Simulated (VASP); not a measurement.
Computed with PBEsol GGA, VASP's PBE PAW potentials (set 64) (plane waves; VASP).

Input for VASP

**INCAR**
```
! general
SYSTEM   =  SnS2
PREC     =  Accurate
ENCUT    =  400
LREAL    =  .False.
LASPH    =  .True.
ICHARG   =  11

! electronic loop
EDIFF    =  1E-7
NELM     =  100
ALGO     =  Normal
LMAXMIX  =  4

! smearing
ISMEAR   =  0
SIGMA    =  0.05

! functional
GGA      =  PS

! output
LWAVE    =  .False.
LCHARG   =  .False.
LORBIT   =  11
```

**POSCAR**
```
SnS2
1
    1.8267819006    -3.1640793431     0.0000000000
    1.8267819006     3.1640793431    -0.0000000000
    0.0000000000     0.0000000000     6.0174651298
Sn S
1 2
Direct
  0.0000000000   0.0000000000   0.0000000000
  0.3333330000   0.6666670000   0.2449534156
  0.6666670000   0.3333330000   0.7550465844
```

File KPOINTS:
```
k-points along high-symmetry lines
10
Line-mode
Reciprocal
  0.000000   0.000000   0.000000 ! GAMMA
  0.500000  -0.000000   0.000000 ! M

  0.500000  -0.000000   0.000000 ! M
  0.333333   0.333333   0.000000 ! K

  0.333333   0.333333   0.000000 ! K
  0.000000   0.000000   0.000000 ! GAMMA

  0.000000   0.000000   0.000000 ! GAMMA
  0.000000   0.000000   0.500000 ! A

  0.000000   0.000000   0.500000 ! A
  0.500000  -0.000000   0.500000 ! L

  0.500000  -0.000000   0.500000 ! L
  0.333333   0.333333   0.500000 ! H

  0.333333   0.333333   0.500000 ! H
  0.000000   0.000000   0.500000 ! A

  0.500000  -0.000000   0.500000 ! L
  0.500000  -0.000000   0.000000 ! M

  0.333333   0.333333   0.500000 ! H
  0.333333   0.333333   0.000000 ! K
```

POTCAR, in this order: Sn_d S (PBE.64 set). Program: vasp_std. Read from the step before: CHGCAR.

The run wrote:

OUTCAR:
```
 ion  position               nearest neighbor table
   1  0.000  0.000  0.000-   2 2.57   3 2.57   3 2.57   2 2.57   3 2.57   2 2.57
   2  0.333  0.667  0.245-   1 2.57   1 2.57   1 2.57
   3  0.667  0.333  0.755-   1 2.57   1 2.57   1 2.57
  LATTYP: Found a hexagonal cell.
 ALAT       =     3.6535640410
 C/A-ratio  =     1.6470123590
 Subroutine PRICEL returns:
 Original cell was already a primitive cell.
 Subroutine GETGRP returns: Found 12 space group operations
The static configuration has the point symmetry D_3d.
The dynamic configuration has the point symmetry D_3d.
 Subroutine INISYM returns: Found 12 space group operations
   k-points           NKPTS =     90   k-points in BZ     NKDIM =     90   number of bands    NBANDS=     17
   number of dos      NEDOS =    301   number of ions     NIONS =      3
   total plane-waves  NPLWV =  23040
   dimension x,y,z NGX =    24 NGY =   24 NGZ =   40
   dimension x,y,z NGXF=    48 NGYF=   48 NGZF=   80
   ions per type =               1   2
   PREC   = accura    normal or accurate (medium, high low for compatibility)
   ISTART =      0    job   : 0-new  1-cont  2-samecut
   ICHARG =     11    charge: 1-file 2-atom 10-const
   ISPIN  =      1    spin polarized calculation?
   LNONCOLLINEAR =      F non collinear calculations
   LSORBIT =      F    spin-orbit coupling
   INIWAV =      1    electr: 0-lowe 1-rand  2-diag
   ENCUT  =  400.0 eV  29.40 Ry    5.42 a.u.   5.96  5.96  9.81*2*pi/ulx,y,z
   NELM   =    100;   NELMIN=  2; NELMDL= -5     # of ELM steps
   EDIFF  = 0.1E-06   stopping-criterion for ELM
   LREAL  =      F    real-space projection
   NLSPLINE    = F    spline interpolate recip. space projectors
   LMAXMIX     =    4 max onsite mixed and CHGCAR
   VOSKOWN=      0    Vosko Wilk Nusair interpolation
   EDIFFG = 0.1E-05   stopping-criterion for IOM
   NSW    =      0    number of steps for IOM
   NBLOCK =      1;   KBLOCK =      1    inner block; outer block
   IBRION =     -1    ionic relax: 0-MD 1-quasi-New 2-CG
   NFREE  =      0    steps in history (QN), initial steepest desc. (CG)
   ISIF   =      2    stress and relaxation
   ISYM   =      2    0-nonsym 1-usesym 2-fastsym
   TEIN   =    0.0    initial temperature
   TEBEG  =    0.0;   TEEND  =   0.0 temperature during run
   SMASS  =  -3.00    Nose mass-parameter (am)
   PSTRESS=    0.0 pullay stress
   NELECT =      26.0000    total number of electrons
   EFERMI =   0.00;   METHOD = LEGACY
   ISMEAR =     0;   SIGMA  =   0.05  broadening in eV -4-tet -1-fermi 0-gaus
   IALGO  =     38    algorithm
   LDIAG  =      T    sub-space diagonalisation (order eigenvalues)
   IMIX   =      4    mixing-type and parameters
     AMIX     =   0.40;   BMIX     =  1.00
     AMIX_MAG =   1.60;   BMIX_MAG =  1.00
     AMIN     =   0.10
   GGA     = PS    functional components
   VOSKOWN =     0    Vosko Wilk Nusair interpolation
   LHFCALC =     F    Hartree Fock is set to
   LHFONE  =     F    Hartree Fock one center treatment
   AEXX    =    0.0000 exact exchange contribution
   IVDW    =     0    specifies the selected vdW correction
   LEPSILON=     F    determine dielectric tensor
   LRPA    =     F    only Hartree local field effects (RPA)
  energy-cutoff  :      400.00
  volume of cell :       69.56
      direct lattice vectors                 reciprocal lattice vectors
     1.826781901 -3.164079343  0.000000000     0.273705361 -0.158023850  0.000000000
     1.826781901  3.164079343  0.000000000     0.273705361  0.158023850  0.000000000
     0.000000000  0.000000000  6.017465130     0.000000000  0.000000000  0.166182932
 k-point     1 :   0.0000 0.0000 0.0000  plane waves:    1273
 k-point     2 :   0.0556 0.0000 0.0000  plane waves:    1267
 k-point     3 :   0.1111 0.0000 0.0000  plane waves:    1253
 k-point     4 :   0.1667 0.0000 0.0000  plane waves:    1248
 k-point     5 :   0.2222 0.0000 0.0000  plane waves:    1258
 k-point     6 :   0.2778 0.0000 0.0000  plane waves:    1262
 k-point     7 :   0.3333 0.0000 0.0000  plane waves:    1274
 k-point     8 :   0.3889 0.0000 0.0000  plane waves:    1260
...
```

### OSZICAR
```
       N       E                     dE             d eps       ncg     rms          rms(c)
DAV:   1     0.181139322431E+03    0.18114E+03   -0.11220E+04  3088   0.153E+03
DAV:   2     0.531393219015E+01   -0.17583E+03   -0.17243E+03  3451   0.371E+02
DAV:   3    -0.127126180047E+02   -0.18027E+02   -0.17323E+02  3892   0.114E+02
DAV:   4    -0.132632900826E+02   -0.55067E+00   -0.54975E+00  3790   0.213E+01
DAV:   5    -0.132797106824E+02   -0.16421E-01   -0.16410E-01  4677   0.351E+00
DAV:   6    -0.132799620864E+02   -0.25140E-03   -0.25139E-03  4037   0.350E-01
DAV:   7    -0.132799676132E+02   -0.55269E-05   -0.55268E-05  4798   0.527E-02
DAV:   8    -0.132799676669E+02   -0.53674E-07   -0.53672E-07  4071   0.495E-03
   1 F= -.13279968E+02 E0= -.13279968E+02  d E =-.998737E-14
```

File OUTCAR:
```
 val. band max:        4.2642151480   @ k =   0.1111   0.1111   0.0000

 cond. band min:       5.6753395945   @ k =   0.5000   0.0000   0.3333



 k-point     1 :       0.0000    0.0000    0.0000
  band No.  band energies     occupation
      1     -16.4929      2.00000
      2     -16.4929      2.00000
      3     -16.4503      2.00000
      4     -16.4221      2.00000
      5     -16.4221      2.00000
      6      -9.4168      2.00000
      7      -7.3975      2.00000
      8      -1.2639      2.00000
      9       3.7128      2.00000
     10       3.7129      2.00000
     11       4.0189      2.00000
     12       4.0189      2.00000
     13       4.2319      2.00000
     14       6.1958      0.00000
     15       7.8865      0.00000
     16       9.6836      0.00000
     17       9.6836      0.00000

 k-point     2 :       0.0556    0.0000    0.0000
  band No.  band energies     occupation
      1     -16.4947      2.00000
      2     -16.4909      2.00000
      3     -16.4489      2.00000
      4     -16.4235      2.00000
      5     -16.4220      2.00000
      6      -9.3819      2.00000
      7      -7.3725      2.00000
      8      -1.2545      2.00000
      9       3.3426      2.00000
     10       3.5619      2.00000
     11       3.8942      2.00000
     12       4.1010      2.00000
     13       4.2397      2.00000
     14       6.4335      0.00000
     15       8.0927      0.00000
     16       9.5651      0.00000
     17       9.7552      0.00000

 k-point     3 :       0.1111    0.0000    0.0000
  band No.  band energies     occupation
      1     -16.5006      2.00000
      2     -16.4855      2.00000
      3     -16.4446      2.00000
      4     -16.4271      2.00000
      5     -16.4215      2.00000
      6      -9.2780      2.00000
      7      -7.2999      2.00000
      8      -1.2339      2.00000
      9       2.6240      2.00000
     10       3.2800      2.00000
     11       3.4906      2.00000
     12       4.1905      2.00000
...
```

The density is held fixed in this step, so its total energy and stress have no physical meaning. Without a dispersion term in the relaxation, distances and binding between the weakly bound layers, chains or molecules are unreliable, and so is what depends on them. Unless said otherwise, spin-orbit coupling is left out, though it shifts the bands of the heavy elements here.

The compound is SnS2 in the 1T layered structure. It was relaxed first.
